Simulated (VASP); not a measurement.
All values below come from PBE GGA, VASP's PBE PAW potentials (set 64) (plane waves; VASP).

VASP input:

INCAR:
```
SYSTEM = Zn(001) slab
PREC = Normal
ENCUT = 400
EDIFF = 1E-6
NELM = 100
ALGO = Normal
LREAL = .FALSE.
LASPH = .TRUE.
ISMEAR = 1
SIGMA = 0.1
GGA = PE
LMAXMIX = 4
LWAVE = .FALSE.
LCHARG = .FALSE.
NELMIN = 4
LDIPOL = .TRUE.
IDIPOL = 3
DIPOL = 0.5 0.5 0.5
LVHAR = .TRUE.
LORBIT = 11
```

**KPOINTS**
```
Automatic mesh
0
Gamma
12 12 1
0 0 0
```

POSCAR:
```
Zn(001) slab
1
    2.6774529870     0.0000000000     0.0000000000
   -1.3387264935     2.3187427329     0.0000000000
    0.0000000000     0.0000000000    24.4736687677
Zn
4
Direct
  0.6666670000   0.3333330000   0.3494824357
  0.6666670000   0.3333330000   0.5497885564
  0.3333330000   0.6666670000   0.4502114436
  0.3333330000   0.6666670000   0.6505175643
```

POTCAR, in this order: Zn (PBE.64 set). Program: vasp_std. Read from the step before: WAVECAR.

Estimate the energy per atom (σ→0), band gap (on the k-mesh).

The energy per atom (σ→0) is -1044 meV/atom and the band gap (on the k-mesh) is none (metal, semimetal or under 0.01 eV).

File OSZICAR:
```
       N       E                     dE             d eps       ncg     rms          rms(c)
DAV:   1    -0.417758751783E+01   -0.41776E+01   -0.65173E-05  1192   0.448E-01    0.173E-02
DAV:   2    -0.417757607016E+01    0.11448E-04   -0.56487E-05  1208   0.508E-01    0.542E-03
DAV:   3    -0.417757530214E+01    0.76802E-06   -0.52339E-06   884   0.126E-01    0.120E-03
DAV:   4    -0.417757554514E+01   -0.24300E-06   -0.32389E-06   908   0.192E-02
   1 F= -.41775755E+01 E0= -.41765668E+01  d E =-.302631E-02
```

The cell is a thin slab with vacuum, built from Zn (hcp): (001) face.
